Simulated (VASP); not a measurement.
These are PBE GGA, VASP's PBE PAW potentials (set 64) (plane waves; VASP) values and carry that method's errors.

A VASP calculation is set up with these files.

POSCAR:
```
SnS2
3.650
  0.5000000000  -0.8660254795   0.0000000000
  0.5000000000   0.8660254795   0.0000000000
  0.0000000000   0.0000000000   1.6164383562
Sn S
1 2
Cart
  0.0000000000   0.0000000000   0.0000000000
  0.5000000000   0.2886757372   0.4041095890
  0.5000000000  -0.2886757372   1.2123287671
```

**KPOINTS**
```
Automatic mesh
0
Gamma
8 8 4
0 0 0
```

**INCAR**
```
! general
SYSTEM   =  SnS2
PREC     =  Accurate
ENCUT    =  225   ! plane-wave cut-off (eV)
LREAL    =  .FALSE.   ! projection in real space or not
LASPH    =  .TRUE.   ! aspherical one-centre terms

! electronic loop
EDIFF    =  1E-6   ! SCF stop (eV)
NELM     =  100   ! most electronic steps
ALGO     =  Normal   ! blocked Davidson
LMAXMIX  =  4   ! l cut-off of mixed one-centre charges

! smearing
ISMEAR   =  0   ! Gaussian
SIGMA    =  0.05   ! width (eV)

! functional
GGA      =  PE   ! PBE

! ions
ISIF     =  2

! output
LWAVE    =  .FALSE.
LCHARG   =  .FALSE.
```

POTCAR, in this order: Sn_d S (PBE.64 set). Program: vasp_std.

Output of the run:

**OSZICAR**
```
       N       E                     dE             d eps       ncg     rms          rms(c)
DAV:   1     0.138008400512E+03    0.13801E+03   -0.84619E+03  1214   0.101E+03
DAV:   2    -0.371639640368E+01   -0.14172E+03   -0.13928E+03  1459   0.275E+02
DAV:   3    -0.134262007627E+02   -0.97098E+01   -0.96841E+01  1445   0.803E+01
DAV:   4    -0.135928816166E+02   -0.16668E+00   -0.16659E+00  1571   0.113E+01
DAV:   5    -0.135963617738E+02   -0.34802E-02   -0.34800E-02  1654   0.140E+00    0.100E+01
DAV:   6    -0.131306656743E+02    0.46570E+00   -0.11213E+00  1742   0.110E+01    0.718E+00
DAV:   7    -0.131055712493E+02    0.25094E-01   -0.31592E-01  1505   0.385E+00    0.199E+00
DAV:   8    -0.131033848049E+02    0.21864E-02   -0.32579E-02  1495   0.181E+00    0.625E-01
DAV:   9    -0.131036951327E+02   -0.31033E-03   -0.26870E-03  1460   0.353E-01    0.149E-01
DAV:  10    -0.131037171203E+02   -0.21988E-04   -0.35739E-04  1673   0.138E-01    0.745E-02
DAV:  11    -0.131037697423E+02   -0.52622E-04   -0.76462E-05  1404   0.543E-02    0.220E-02
DAV:  12    -0.131037718962E+02   -0.21539E-05   -0.27106E-06  1506   0.123E-02    0.182E-02
DAV:  13    -0.131037739953E+02   -0.20990E-05   -0.38024E-06  1313   0.138E-02    0.287E-03
DAV:  14    -0.131037739928E+02    0.24374E-08   -0.11385E-07   863   0.230E-03
   1 F= -.13103774E+02 E0= -.13103774E+02  d E =-.419195E-13
```

### OUTCAR
```
------------------------ aborting loop because EDIFF is reached ----------------------------------------
  FORCE on cell =-STRESS in cart. coord.  units (eV):
  Direction    XX          YY          ZZ          XY          YZ          ZX
  --------------------------------------------------------------------------------------
  Total       -0.0159190     -0.0159190     -0.2544157      0.0000000     -0.0000000      0.0000000
  in kB       -0.3746778     -0.3746779     -5.9880583      0.0000000     -0.0000000      0.0000000
  external PRESSURE =      -2.2458046 kB  Pullay stress =       0.0000000 kB
  volume of cell :       68.07
      direct lattice vectors                 reciprocal lattice vectors
     1.825000000 -3.160993000  0.000000000     0.273972603 -0.158178142  0.000000000
     1.825000000  3.160993000  0.000000000     0.273972603  0.158178142  0.000000000
     0.000000000  0.000000000  5.900000000     0.000000000  0.000000000  0.169491525
  FREE ENERGIE OF THE ION-ELECTRON SYSTEM (eV)
  ---------------------------------------------------
  free  energy   TOTEN  =       -13.1037739928 eV

  energy  without entropy=      -13.1037739928  energy(sigma->0) =      -13.10377399
```
(Selected blocks of OUTCAR.)

At this cut-off the stress carries a Pulay error, which pulls relaxed volumes low.

The compound is SnS2 in the 1T layered structure. The cell was not relaxed at this level. The run is one of a series of settings (ENCUT = 225 against the base run), some of them coarse on purpose.
